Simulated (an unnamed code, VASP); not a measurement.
# Cross-check of Ga12Ge13O44 (amorphous 32Ga2O3-68GeO2 (mol %)) between VASP and the unnamed code, part 2 of 3

Wanted: the spread between two codes on one cell, functional and k mesh. Of the first pair: The cell is taken from a series of runs on this material, whose earlier steps may have relaxed, scaled, displaced or heated it; both programs get it as it stands.

VASP 6.6.1 and the unnamed code.

So far. Step 3 (VASP: single point, PBE, pair 1): The run ends at a pressure of -2.92 GPa, with forces up to 2.9 eV/Å.

### Step 5. The unnamed code: relaxation, PBE

Level of this step: the unnamed code beside VASP: Kohn-Sham DFT, plane waves, PBE (unnamed code).

The two programs are compared at the cell with which this relaxation starts, whose forces are those of its first step. The cell compared in this pair holds 901.63 Å³, against 991.47 Å³ for the pair before.

The structure compared here is the start of the unnamed-code relaxation; VASP solves that cell, so the two are compared at the walk's first step.

input.yaml

```yaml
crystal:
  lattice:
    - [8.92429, 0.04056, -0.04108]
    - [0.04015, 10.21089, -0.00163]
    - [-0.04067, -0.00163, 9.89482]
  atoms:
    - { symbol: Ga, position: [0.89975, 0.01899, 0.22717] }
    - { symbol: Ga, position: [0.23755, 0.91297, 0.80368] }
    - { symbol: Ga, position: [0.02392, 0.90184, 0.53633] }
    - { symbol: Ga, position: [0.36041, 0.62203, 0.11735] }
    - { symbol: Ga, position: [0.03204, 0.3336, 0.45944] }
    - { symbol: Ga, position: [0.17566, 0.29649, 0.85413] }
    - { symbol: Ga, position: [0.32078, 0.56165, 0.75222] }
    - { symbol: Ga, position: [0.30092, 0.05247, 0.0955] }
    - { symbol: Ga, position: [0.0066, 0.09976, 0.95201] }
    - { symbol: Ga, position: [0.13078, 0.30479, 0.18943] }
    - { symbol: Ga, position: [0.62047, 0.04372, 0.92354] }
    - { symbol: Ga, position: [0.10625, 0.8046, 0.22682] }
    - { symbol: Ge, position: [0.59214, 0.66418, 0.3609] }
    - { symbol: Ge, position: [0.56822, 0.98901, 0.28249] }
    - { symbol: Ge, position: [0.98773, 0.59448, 0.67775] }
    - { symbol: Ge, position: [0.8585, 0.16393, 0.6649] }
    - { symbol: Ge, position: [0.50736, 0.77009, 0.88868] }
    - { symbol: Ge, position: [0.30446, 0.08674, 0.51906] }
    - { symbol: Ge, position: [0.78706, 0.42973, 0.20442] }
    - { symbol: Ge, position: [0.51216, 0.26574, 0.73701] }
    - { symbol: Ge, position: [0.88235, 0.84216, 0.95642] }
    - { symbol: Ge, position: [0.02662, 0.54951, 0.99193] }
    - { symbol: Ge, position: [0.64142, 0.54707, 0.65564] }
    - { symbol: Ge, position: [0.23136, 0.56334, 0.42707] }
    - { symbol: Ge, position: [0.47551, 0.31908, 0.07874] }
    - { symbol: O, position: [0.02782, 0.93735, 0.35466] }
    - { symbol: O, position: [0.2499, 0.88594, 0.12928] }
    - { symbol: O, position: [0.2252, 0.11762, 0.91869] }
    - { symbol: O, position: [0.93862, 0.68355, 0.90251] }
    - { symbol: O, position: [0.10603, 0.3777, 0.01505] }
    - { symbol: O, position: [0.0115, 0.75698, 0.64553] }
    - { symbol: O, position: [0.63576, 0.32152, 0.18128] }
    - { symbol: O, position: [0.57982, 0.38681, 0.62407] }
    - { symbol: O, position: [0.63514, 0.67391, 0.53601] }
    - { symbol: O, position: [0.62432, 0.82443, 0.3088] }
    - { symbol: O, position: [0.34714, 0.58131, 0.56957] }
    - { symbol: O, position: [0.14926, 0.18067, 0.47761] }
    - { symbol: O, position: [0.86061, 0.28537, 0.54447] }
    - { symbol: O, position: [0.06297, 0.50181, 0.53711] }
    - { symbol: O, position: [0.40351, 0.02827, 0.37522] }
    - { symbol: O, position: [0.20516, 0.40736, 0.34203] }
    - { symbol: O, position: [0.11133, 0.51912, 0.80864] }
    - { symbol: O, position: [0.84699, 0.49758, 0.05211] }
    - { symbol: O, position: [0.04016, 0.92944, 0.88001] }
    - { symbol: O, position: [0.8833, 0.00148, 0.6234] }
    - { symbol: O, position: [0.51559, 0.0271, 0.10938] }
    - { symbol: O, position: [0.15043, 0.63076, 0.11038] }
    - { symbol: O, position: [0.5109, 0.72363, 0.05831] }
    - { symbol: O, position: [0.05117, 0.12789, 0.14266] }
    - { symbol: O, position: [0.73204, 0.07517, 0.31255] }
    - { symbol: O, position: [0.32882, 0.22983, 0.1618] }
    - { symbol: O, position: [0.81513, 0.04055, 0.0028] }
    - { symbol: O, position: [0.42821, 0.13915, 0.64342] }
    - { symbol: O, position: [0.98778, 0.21972, 0.80355] }
    - { symbol: O, position: [0.8211, 0.51862, 0.71705] }
    - { symbol: O, position: [0.21813, 0.95175, 0.61296] }
    - { symbol: O, position: [0.93923, 0.34062, 0.27764] }
    - { symbol: O, position: [0.53472, 0.60667, 0.79588] }
    - { symbol: O, position: [0.69669, 0.85095, 0.88093] }
    - { symbol: O, position: [0.14129, 0.70795, 0.38007] }
    - { symbol: O, position: [0.33574, 0.3664, 0.76657] }
    - { symbol: O, position: [0.44628, 0.94131, 0.85295] }
    - { symbol: O, position: [0.73912, 0.5569, 0.31609] }
    - { symbol: O, position: [0.68616, 0.15803, 0.75718] }
    - { symbol: O, position: [0.91584, 0.84328, 0.13761] }
    - { symbol: O, position: [0.40184, 0.46731, 0.02652] }
    - { symbol: O, position: [0.30464, 0.7345, 0.83493] }
    - { symbol: O, position: [0.52025, 0.22648, 0.92713] }
    - { symbol: O, position: [0.41432, 0.60266, 0.30533] }
kpoints:
  mp_grid: { grid: [1, 1, 1] }
hamiltonian:
  xc: pbe
  pseudopotentials: { kind: paw, paw: { folder: soft_1 } }
scf:
  occupations: { method: fixed }
output:
  forces: true
  eigenvalues: true
  stress: true
relax:
  f_tol: 0.05
  max_steps: 70
```

The run is started by

```bash
> dft run input.yaml --threads 4 --pin off --max-ram 8192MiB --backend cpu --events-out ev --progress --plain --runs-dir out
```

Numbers of over 12 decimals in the logs are rounded to 6 here.

The log of the run:

```text
Warning: output.stress: scf.convergence.dr2_threshold = 1e-7 eV (the SCF's general default) is looser than the 6.9e-9 eV advised for a printed stress (1e-10 eV for each atom of the cell: 69). What an SCF threshold leaves in a stress goes as its square root, and in the free energy as the threshold itself, and one threshold admits the most on a small cell: [figures from the program's tests cut] Every solve of this run  [...]
[...]
Crystal: 69 atoms, lattice volume = 901.632 Å³
[...]
- { symbol: O, position: [0.249421, 0.883417, 0.128465] }
    - { symbol: O, position: [0.225548, 0.117555, 0.918660] }
    - { symbol: O, position: [0.941196, 0.682133, 0.900930] }
    - { symbol: O, position: [0.104260, 0.375568, 0.015243] }
    - { symbol: O, position: [0.011189, 0.756635, 0.646751] }
    - { symbol: O, position: [0.633462, 0.323568, 0.184050] }
    - { symbol: O, position: [0.579347, 0.386811, 0.621370] }
[...]
- { symbol: O, position: [0.400778, 0.468724, 0.025440] }
    - { symbol: O, position: [0.303769, 0.734797, 0.836488] }
    - { symbol: O, position: [0.521111, 0.227946, 0.927121] }
    - { symbol: O, position: [0.415376, 0.603860, 0.305726] }
```

The job ended after 64 s (4 threads of Arm Neoverse V1, shared host; peak memory 1.3 GiB).

### Step 6. VASP: single point, PBE, start cell, pair 2

The same cell, functional and mesh now go to VASP, with its own data sets.

INCAR

```
SYSTEM = Ga12Ge13O44
PREC = Accurate
ENCUT = 520
EDIFF = 1E-06
NELM = 120
ISMEAR = 0
SIGMA = 0.01
LREAL = Auto
ALGO = Normal
GGA = PE
NBANDS = 352
LORBIT = 11
LWAVE = .FALSE.
LCHARG = .FALSE.
ISIF = 2
LASPH = .TRUE.
GGA_COMPAT = .FALSE.
EFERMI = MIDGAP
NCORE = 2
```

POSCAR

```
Ga12Ge13O44
1.0
    8.9242900000      0.0405600000     -0.0410800000
    0.0401500000     10.2108900000     -0.0016300000
   -0.0406700000     -0.0016300000      9.8948200000
Ga Ge O
12 13 44
Direct
    0.8997552313      0.0189872002      0.2271686493
    0.2375460317      0.9129738081      0.8036777363
    0.0239238594      0.9018414516      0.5363263600
    0.3604093987      0.6220293304      0.1173461999
    0.0320351906      0.3335996703      0.4594383499
    0.1756591712      0.2964939885      0.8541337148
    0.3207810045      0.5616469517      0.7522211792
    0.3009177582      0.0524685350      0.0954991829
    0.0066013727      0.0997644690      0.9520065853
    0.1307853810      0.3047926395      0.1894293656
    0.6204644772      0.0437218823      0.9235397862
    0.1062516236      0.8045978515      0.2268233592
    0.5921379552      0.6641802180      0.3608966753
    0.5682222137      0.9890140194      0.2824866608
    0.9877307836      0.5944773058      0.6777531050
    0.8584951402      0.1639292186      0.6648968031
    0.5073595221      0.7700866468      0.8886768603
    0.3044643014      0.0867404313      0.5190643974
    0.7870609654      0.4297284583      0.2044234177
    0.5121645258      0.2657386312      0.7370091495
    0.8823542345      0.8421568227      0.9564216254
    0.0266216409      0.5495051925      0.9919320726
    0.6414179837      0.5470681576      0.6556401402
    0.2313630520      0.5633409081      0.4270742307
    0.4755102798      0.3190751889      0.0787436310
    0.0278217565      0.9373472480      0.3546573655
    0.2499007994      0.8859438062      0.1292807765
    0.2251989483      0.1176159366      0.9186870390
    0.9386248499      0.6835545645      0.9025098893
    0.1060305476      0.3776971376      0.0150453855
    0.0115035247      0.7569845167      0.6455303330
    0.6357551858      0.3215203824      0.1812808016
    0.5798164739      0.3868124988      0.6240688931
    0.6351364578      0.6739091848      0.5360067063
    0.6243250550      0.8244316328      0.3087970369
    0.3471452691      0.5813056638      0.5695715795
    0.1492634427      0.1806722404      0.4776060846
    0.8606047017      0.2853699684      0.5444686002
    0.0629738171      0.5018094672      0.5371098124
    0.4035083096      0.0282683791      0.3752187709
    0.2051652972      0.4073627273      0.3420266555
    0.1113303700      0.5191224779      0.8086372083
    0.8469851869      0.4975796642      0.0521085989
    0.0401570439      0.9294396131      0.8800124346
    0.8832965053      0.0014777976      0.6233956989
    0.5155884370      0.0270951922      0.1093829436
    0.1504281438      0.6307558456      0.1103817674
    0.5108997865      0.7236267309      0.0583100324
    0.0511712771      0.1278886592      0.1426615719
    0.7320350795      0.0751666220      0.3125468197
    0.3288163987      0.2298258958      0.1618000523
    0.8151333068      0.0405491357      0.0028046767
    0.4282111911      0.1391534457      0.6434192573
    0.9877826019      0.2197208389      0.8035453150
    0.8211005961      0.5186193320      0.7170495433
    0.2181255993      0.9517536618      0.6129582911
    0.9392249465      0.3406223744      0.2776441184
    0.5347215995      0.6066668988      0.7958765526
    0.6966897698      0.8509520887      0.8809262895
    0.1412922974      0.7079489353      0.3800734368
    0.3357427497      0.3663962481      0.7665717555
    0.4462759382      0.9413076973      0.8529480422
    0.7391171675      0.5568992161      0.3160917206
    0.6861553844      0.1580277271      0.7571784882
    0.9158418919      0.8432837639      0.1376070851
    0.4018376730      0.4673093809      0.0265158139
    0.3046367303      0.7345006043      0.8349329965
    0.5202445055      0.2264846745      0.9271255884
    0.4143210330      0.6026597906      0.3053317436
```

KPOINTS

```
Automatic mesh
0
Gamma
1 1 1
0 0 0
```

Potentials, in the order of the species: Ga_d, Ge_d and O (PBE family, release 64).

The run is started by

```bash
> mpirun -np 8 vasp_gam
```

The log of the run:

```text
[... set-up lines as in an earlier step ...]
 entering main loop
       N       E                     dE             d eps       ncg     rms          rms(c)
DAV:   1     0.185722100116E+05    0.18572E+05   -0.20596E+05   832   0.434E+03
DAV:   2     0.470422189288E+04   -0.13868E+05   -0.12797E+05   704   0.125E+03
DAV:   3     0.343439547134E+03   -0.43608E+04   -0.41116E+04   872   0.417E+02
DAV:   4    -0.408853118666E+03   -0.75229E+03   -0.73062E+03   808   0.187E+02
[...]
DAV:  17    -0.420374198391E+03   -0.95970E-05   -0.16157E-04   872   0.551E-02    0.998E-03
DAV:  18    -0.420374199877E+03   -0.14862E-05   -0.34611E-05  1080   0.336E-02    0.491E-03
DAV:  19    -0.420374200701E+03   -0.82409E-06   -0.93037E-06   656   0.168E-02
   1 F= -.42037420E+03 E0= -.42037420E+03  d E =0.000000E+00
```

Parts of OUTCAR (step 6):

```text
 POSITION                                       TOTAL-FORCE (eV/Angst)
 -----------------------------------------------------------------------------------
      8.02120      0.23000      2.21080         0.107216     -0.010747     -0.048927
      2.12390      9.33060      7.94100        -0.060164      0.013632     -0.091679
      0.22790      9.20870      5.30440        -0.027832     -0.142429     -0.110817
      3.23660      6.36590      1.14530         0.055274     -0.060193      0.015200
      0.28060      3.40690      4.54420         0.116342      0.033542     -0.041275
      1.54480      3.03320      8.44380        -0.033838      0.029690      0.046109
      2.85470      5.74670      7.42900        -0.003147      0.012014     -0.010922
      2.68370      0.54780      0.93250        -0.143559     -0.025508      0.021470
      0.02420      1.01740      9.41950         0.000680      0.057253     -0.009412
      1.17170      3.11720      1.86850         0.002224      0.025366      0.004258
      5.50140      0.47010      9.11270        -0.154959      0.077141     -0.039719
      0.97130      8.21960      2.23870        -0.010335     -0.090665      0.153271
      5.29640      6.80530      3.54560         0.147365      0.247876      0.136818
      5.09920     10.12130      2.77020        -0.115822     -0.220357     -0.038970
[...]
-----------------------------------------------------------------------------------
    total drift:                               -0.014477     -0.013648     -0.000319

  FREE ENERGIE OF THE ION-ELECTRON SYSTEM (eV)
  ---------------------------------------------------
  free  energy   TOTEN  =      -420.3742007013 eV

  energy  without entropy=     -420.3742007013  energy(sigma->0) =     -420.37420070

[... 1 part as in an earlier step ...]

[... 1 further part left out ...]
```

The run ends at a pressure of 1.59 GPa, with forces up to 0.34 eV/Å.

### Step 7. Differences

Forces on 9 of the 69 atoms, those with the largest forces and the largest differences (eV/Å; atoms numbered as in POSCAR):

```tsv
atom	unnamed code x, y, z	VASP x, y, z
Ge13	0.088, 0.207, 0.134	0.147, 0.248, 0.137
Ge14	-0.126, -0.196, -0.060	-0.116, -0.220, -0.039
Ge15	0.197, 0.217, -0.082	0.160, 0.248, -0.081
Ge20	0.025, 0.053, 0.016	0.016, 0.024, -0.050
Ge21	0.145, -0.144, 0.112	0.142, -0.194, 0.078
Ge23	-0.292, 0.029, -0.227	-0.261, 0.012, -0.216
O31	-0.002, -0.034, 0.015	-0.005, -0.111, 0.030
O38	-0.182, -0.053, 0.091	-0.206, -0.087, 0.136
O55	0.066, -0.178, 0.178	0.059, -0.137, 0.141
```

The forces differ by 26 meV/Å r.m.s., which is 29.4 % of the r.m.s. force of 0.087 eV/Å (both taken over all components).

### Step 8. The unnamed code: relaxation, PBE

The two programs are compared at the cell with which this relaxation starts, whose forces are those of its first step. The cell compared in this pair holds 910.65 Å³, against 901.63 Å³ for the pair before.

The structure compared here is the start of the unnamed-code relaxation; VASP solves that cell, so the two are compared at the walk's first step.

Edit input.yaml of step 5 so:

```diff
@@ -2,5 +2,5 @@
   lattice:
-    - [8.92429, 0.04056, -0.04108]
-    - [0.04015, 10.21089, -0.00163]
-    - [-0.04067, -0.00163, 9.89482]
+    - [9.01484, 0.1307, -0.04108]
+    - [0.14267, 10.2113, -0.00163]
+    - [-0.0411, -0.00204, 9.89482]
   atoms:
```

The run is started by

```bash
> dft run input.yaml --threads 4 --pin off --max-ram 8192MiB --backend cpu --events-out ev --progress --plain --runs-dir out
```

The log of the run:

```text
[...]
Crystal: 69 atoms, lattice volume = 910.648 Å³
Basis set: ecut = 420 eV, 17781 PW (Γ), exchange–correlation on 128×144×144 points (8 copies of the dense FFT grid, shifted against one another)
Bands: 370, of which v1, the nominal top of the filled ones, is band 301 counted from 1 (300 counted from 0)
Symmetry: 1 space group operations
[...]
k-points: 1
[...]
- { symbol: O, position: [0.251633, 0.884127, 0.129297] }
    - { symbol: O, position: [0.224337, 0.116662, 0.917936] }
    - { symbol: O, position: [0.938906, 0.685669, 0.902913] }
    - { symbol: O, position: [0.106174, 0.378054, 0.015181] }
    - { symbol: O, position: [0.013596, 0.758147, 0.646495] }
    - { symbol: O, position: [0.638664, 0.319866, 0.176458] }
    - { symbol: O, position: [0.580599, 0.386874, 0.624980] }
[...]
- { symbol: O, position: [0.400440, 0.466058, 0.025668] }
    - { symbol: O, position: [0.303925, 0.734049, 0.837911] }
    - { symbol: O, position: [0.517343, 0.222708, 0.926265] }
    - { symbol: O, position: [0.412720, 0.603063, 0.305589] }
```

Elapsed: 62 s, on 4 threads of Arm Neoverse V1, shared host; peak memory 1.3 GiB.

(Part 2 of 3 ends here.)

[Lines on the potential files, build, host, timing and source positions are cut from VASP's logs without a mark.]

[Logs are printed without paths, hosts, clocks, repeated set-up lines and the standing remarks that a program may print on its own settings, such as how far it seeks lower states.]

[Hosts, paths, dates, database ids (printed as entryN), source tags and the programs' standing remarks are cut or masked in the printed files.]

[VASP runs that did not converge can be left out without a line of their own.]
